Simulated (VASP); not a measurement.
Calculation: r2SCAN meta-GGA, VASP's PBE PAW potentials (set 64) (plane waves; VASP 6.6.1).

VASP input:

**INCAR**
```
ALGO = Normal
CSHIFT = 0.1
EDIFF = 1E-7
ENCUT = 400
ISMEAR = 0
ISPIN = 2
LASPH = T
LCHARG = F
LMAXMIX = 4
LMIXTAU = T
LOPTICS = T
LORBIT = 10
LPEAD = T
LREAL = F
LWAVE = F
METAGGA = R2SCAN
NBANDS = 57
NEDOS = 1001
NELM = 100
PREC = Accurate
SIGMA = 0.01
SYSTEM = MnBr2
```

### POSCAR
```
MnBr2
1
    3.8654731210     0.0000000000     0.0000000000
   -1.9327365605     3.3475978522     0.0000000000
    0.0000000000     0.0000000000     6.4528079866
Mn Br
1 2
Direct
  0.0000000000   0.0000000000   0.0000000000
  0.3333330000   0.6666670000   0.2333773543
  0.6666670000   0.3333330000   0.7666226457
```

KPOINTS:
```
Automatic mesh
0
G
8 8 5
```

POTCAR, in this order: Mn_pv Br (PBE.64 set). Program: vasp_std. The INCAR's line for the spin-polarised start is left out here.

The resulting files:

File OSZICAR:
```
       N       E                     dE             d eps       ncg     rms          rms(c)
DAV:   1     0.186158294289E+03    0.18616E+03   -0.92104E+03  9224   0.360E+02
DAV:   2    -0.333219996371E+02   -0.21948E+03   -0.19839E+03  9776   0.136E+02
DAV:   3    -0.505510937847E+02   -0.17229E+02   -0.16804E+02 10885   0.433E+01
DAV:   4    -0.507253912970E+02   -0.17430E+00   -0.17413E+00 10781   0.441E+00
DAV:   5    -0.507264884849E+02   -0.10972E-02   -0.10969E-02 10872   0.332E-01    0.973E+00
DAV:   6    -0.472795150940E+02    0.34470E+01   -0.27057E+00 10249   0.119E+01    0.108E+01
DAV:   7    -0.455701795258E+02    0.17093E+01   -0.39098E-01  9443   0.250E+00    0.719E+00
DAV:   8    -0.445674085353E+02    0.10028E+01   -0.18263E-01  9359   0.193E+00    0.405E+00
DAV:   9    -0.450414610473E+02   -0.47405E+00   -0.24367E-01  9253   0.190E+00    0.910E-01
DAV:  10    -0.450231433489E+02    0.18318E-01   -0.19566E-02 10580   0.743E-01    0.257E-01
DAV:  11    -0.450689731552E+02   -0.45830E-01   -0.15796E-02  9666   0.467E-01    0.155E-01
DAV:  12    -0.450693642202E+02   -0.39106E-03   -0.91529E-04 10830   0.132E-01    0.964E-02
DAV:  13    -0.450679578436E+02    0.14064E-02   -0.44202E-04 10096   0.724E-02    0.593E-02
DAV:  14    -0.450700583944E+02   -0.21006E-02   -0.62501E-04  9574   0.970E-02    0.230E-02
DAV:  15    -0.450700586536E+02   -0.25920E-06   -0.21375E-05 10823   0.189E-02    0.160E-02
DAV:  16    -0.450700693742E+02   -0.10721E-04   -0.95674E-06 10107   0.125E-02    0.133E-02
DAV:  17    -0.450700679725E+02    0.14017E-05   -0.26155E-06 10462   0.735E-03    0.463E-03
DAV:  18    -0.450700679624E+02    0.10079E-07   -0.57202E-07 10103   0.240E-03
   1 F= -.45070068E+02 E0= -.45070068E+02  d E =-.268114E-58  mag=     5.0000
 imaginary and real dielectric function
```

### OUTCAR
```
------------------------ aborting loop because EDIFF is reached ----------------------------------------
  FORCE on cell =-STRESS in cart. coord.  units (eV):
  Direction    XX          YY          ZZ          XY          YZ          ZX
  --------------------------------------------------------------------------------------
  Total       -0.0260017     -0.0260017     -0.0353879      0.0000000      0.0000000     -0.0000000
  in kB       -0.4989163     -0.4989162     -0.6790174      0.0000000      0.0000000     -0.0000000
  external PRESSURE =      -0.5589500 kB  Pullay stress =       0.0000000 kB
  volume of cell :       83.50
      direct lattice vectors                 reciprocal lattice vectors
     3.865473121  0.000000000  0.000000000     0.258700544  0.149360832  0.000000000
    -1.932736560  3.347597852  0.000000000     0.000000000  0.298721664  0.000000000
     0.000000000  0.000000000  6.452807987     0.000000000  0.000000000  0.154971293
 POSITION                                       TOTAL-FORCE (eV/Angst)
 -----------------------------------------------------------------------------------
      0.00000      0.00000      0.00000        -0.000000      0.000000      0.000000
     -0.00000      2.23173      1.50594         0.000000      0.000000      0.016596
      1.93274      1.11586      4.94687         0.000000      0.000000     -0.016596
 -----------------------------------------------------------------------------------
    total drift:                               -0.000000     -0.000000      0.000000
  FREE ENERGIE OF THE ION-ELECTRON SYSTEM (eV)
  ---------------------------------------------------
  free  energy   TOTEN  =       -45.0700679624 eV

  energy  without entropy=      -45.0700679624  energy(sigma->0) =      -45.07006796

 total charge

# of ion       s       p       d       tot
------------------------------------------
    1        0.200   6.140   4.896  11.236
    2        1.606   3.303   0.017   4.926
    3        1.606   3.303   0.017   4.926
--------------------------------------------------
tot          3.412  12.746   4.931  21.088

 magnetization (x)

# of ion       s       p       d       tot
------------------------------------------
    1        0.034   0.024   4.465   4.523
    2        0.009   0.070   0.005   0.084
    3        0.009   0.070   0.005   0.084
--------------------------------------------------
tot          0.051   0.164   4.476   4.691

 plasma frequency squared (from intraband transitions) (eV^2)
  --------------------------------------------------------------------------------------
       0.000       0.000       0.000
       0.000       0.000       0.000
       0.000       0.000       0.000

 plasma frequency squared (from interband transitions, int dw w eps(2)(w)) (eV^2)
  --------------------------------------------------------------------------------------
     346.958       0.000       0.000       0.000       0.000      -0.000
       0.000      -0.000     346.958       0.000      -0.000       0.000
       0.000       0.000      -0.000      -0.000     346.562       0.000
```
(Selected blocks of OUTCAR.)

The dielectric response may not be converged in the k-mesh; for small gaps it tends to come out too large. The run has a spin-polarised start. Other spin orders were not tried in this run.

The structure comes from a computed database's MnBr2 entry (P-3m1); how it stands against other phases isn't given here. It was relaxed first.
